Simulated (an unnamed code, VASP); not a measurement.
# Two plane-wave programs on SbAs

```
As Sb
1.0
     3.82357    0.00000    0.00000
    -1.91179    3.31131    0.00000
     0.00000    0.00000   28.00000
As Sb
1 1
Cartesian
  0.0000 2.2075 14.7597
  1.9118 1.1038 13.2403
```

The cell was built by a generator and needn't be a form met in nature.

Alike in both runs: functional PBE; dispersion D3(BJ); k mesh 9 × 9 × 1; occupations gaussian, width 0.02 eV; no spin polarisation.

The unnamed code relaxed the structure, and its values are those at the end. VASP's run is a single point on that final structure, the one shown.

|  | VASP | unnamed code |
| --- | --- | --- |
| version | VASP 6.6.1 | unnamed code |
| potentials or method | VASP PAW PBE potentials, release 64 (As, Sb) | scalar-relativistic, plane waves, PAW |
| plane-wave cutoff (eV) | 520 | 420 |
| valence electrons in the cell | 10 | 30 |

```csv
,VASP,unnamed code,unnamed code less VASP
gap on the k mesh at the Fermi level (eV),1.41,1.40,-0.006
least direct gap on the mesh (eV),1.80,1.82,+0.020
rms of the force components (eV/Å),0.049,0.000,-0.0490
```

The two sets of potentials don't hold the same shells in valence.

Caveats: spin-orbit coupling is left out, which moves the levels of the heavy elements. Expect the measured gap to be larger: semilocal functionals such as PBE lack the derivative discontinuity.
